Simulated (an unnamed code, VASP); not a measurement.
Sr2CaCoO6: VASP beside the unnamed code

Contents of POSCAR:

```
Sr2CaCoO6
1.0
    0.0000000000      3.9921990000      3.9921990000
    3.9921990000      0.0000000000      3.9921990000
    3.9921990000      3.9921990000      0.0000000000
Ca Sr O Co
1 2 6 1
Direct
    0.0000000000      0.0000000000      0.0000000000
    0.2500000000      0.2500000000      0.2500000000
    0.7500000000      0.7500000000      0.7500000000
    0.7500000000      0.2500000000      0.2500000000
    0.2500000000      0.7500000000      0.2500000000
    0.2500000000      0.7500000000      0.7500000000
    0.7500000000      0.2500000000      0.7500000000
    0.2500000000      0.2500000000      0.7500000000
    0.7500000000      0.7500000000      0.2500000000
    0.5000000000      0.5000000000      0.5000000000
```

File INCAR.step1:

```
PREC     = Accurate       # precision mode
ENCUT    = 520            # plane-wave cutoff, eV
ISMEAR   = 0              # smearing method
SIGMA    = 0.0503         # smearing width, eV
LREAL    = False          # projectors in reciprocal space
LASPH    = True           # aspherical terms in the spheres
NELM     = 80             # most SCF steps
NBANDS   = 48             # bands
GGA      = PE             # functional
ALGO     = Normal         # electronic algorithm
EDIFF    = 1E-4           # SCF threshold, eV
LWAVE    = True           # write WAVECAR
LCHARG   = False          # write CHGCAR
```

Contents of INCAR.step2:

```
PREC     = Accurate       # precision mode
ENCUT    = 520            # plane-wave cutoff, eV
EDIFF    = 1E-6           # SCF threshold, eV
ISMEAR   = 0              # smearing method
SIGMA    = 0.0503         # smearing width, eV
LREAL    = False          # projectors in reciprocal space
LASPH    = True           # aspherical terms in the spheres
NELM     = 80             # most SCF steps
ALGO     = Normal         # electronic algorithm
ISIF     = 2              # what is computed and relaxed
LWAVE    = False          # write WAVECAR
LCHARG   = False          # write CHGCAR
METAGGA  = R2SCAN         # meta-GGA
LMIXTAU  = True         
NBANDS   = 48             # bands
ISTART   = 1
```

Contents of KPOINTS:

```
Automatic mesh
0
Gamma
  4 4 4
```

Input for the unnamed code:

```yaml
crystal:
  lattice:
    - [0.0, 3.992199, 3.992199]
    - [3.992199, 0.0, 3.992199]
    - [3.992199, 3.992199, 0.0]
  atoms:
    - { symbol: Ca, position: [0.0, 0.0, 0.0] }
    - { symbol: Sr, position: [0.25, 0.25, 0.25] }
    - { symbol: Sr, position: [0.75, 0.75, 0.75] }
    - { symbol: O, position: [0.75, 0.25, 0.25] }
    - { symbol: O, position: [0.25, 0.75, 0.25] }
    - { symbol: O, position: [0.25, 0.75, 0.75] }
    - { symbol: O, position: [0.75, 0.25, 0.75] }
    - { symbol: O, position: [0.25, 0.25, 0.75] }
    - { symbol: O, position: [0.75, 0.75, 0.25] }
    - { symbol: Co, position: [0.5, 0.5, 0.5] }
  symmetry: { tolerance: 0.0003 }
kpoints:
  mp_grid: { grid: [4, 4, 4], shift: [0, 0, 0] }
magnetization:
  spin_polarized: false
scf:
  occupations: { method: gaussian, width: 0.0503 }
  lower_state_search: light
hamiltonian:
  pseudopotentials: { kind: paw }
  xc: r2scan
basis:
  ecutwfc: 500
output:
  forces: true
  stress: true
  eigenvalues: true
```

The cell was built by a generator and needn't be a form met in nature.

Alike in both runs: task single point; functional r2SCAN; k mesh 4 × 4 × 4; occupations gaussian, width 0.0503 eV; no spin polarisation.

```csv
,VASP,unnamed code
version,VASP 6.6.1,unnamed code
potentials or method,"VASP PAW PBE potentials, release 64 (Ca_sv, Sr_sv, O, Co)",PAW plane waves
plane-wave cutoff (eV),520,500
valence electrons in the cell,75,83
```

|  | VASP | unnamed code | unnamed code less VASP |
| --- | --- | --- | --- |
| gap on the k mesh at the Fermi level (eV) | none | none | - |
| pressure (GPa) | 3.1 | 1.9 | -1.17 |
| rms of the force components (eV/Å) | 2.321 | 2.302 | -0.0191 |

A gap of «none» marks a metal or a gap that the smearing closes. The two sets of potentials don't hold the same shells in valence.

Caveats: the PAW data sets were made with another functional, which shifts forces and pressure a little (VASP); an odd number of electrons without spin polarisation forces a metal; a magnetic or distorted state may lie lower; the run has no spin polarisation; semilocal functionals often make such compounds metallic where correlation or magnetic order opens a gap, which also shifts bond lengths. Spin polarisation is off, so any magnetic state and its effect on volume and gap are missing. With open d or f shells a metallic result of r2SCAN can be an artefact of self-interaction; +U or a hybrid may open a gap.

Cost of the runs:

|  | VASP | unnamed code |
| --- | --- | --- |
| wall time | not given | 6.8 s |
| run on | 1 core | 1 thread |
| processor | Intel Xeon Platinum 8559C (Emerald Rapids) | Intel Xeon 6975P-C (Granite Rapids) |
| launch command | `mpirun -np 1 vasp_std > vasp.out` | `dft run input.yaml --threads 1 --pin off --max-ram 2560MiB --backend cpu --events-out ev --progress --plain --runs-dir out` |

Each time is that of a single run on a host shared with other jobs, which can slow it. A time includes anything else that the run computed. The unnamed code was a development build.
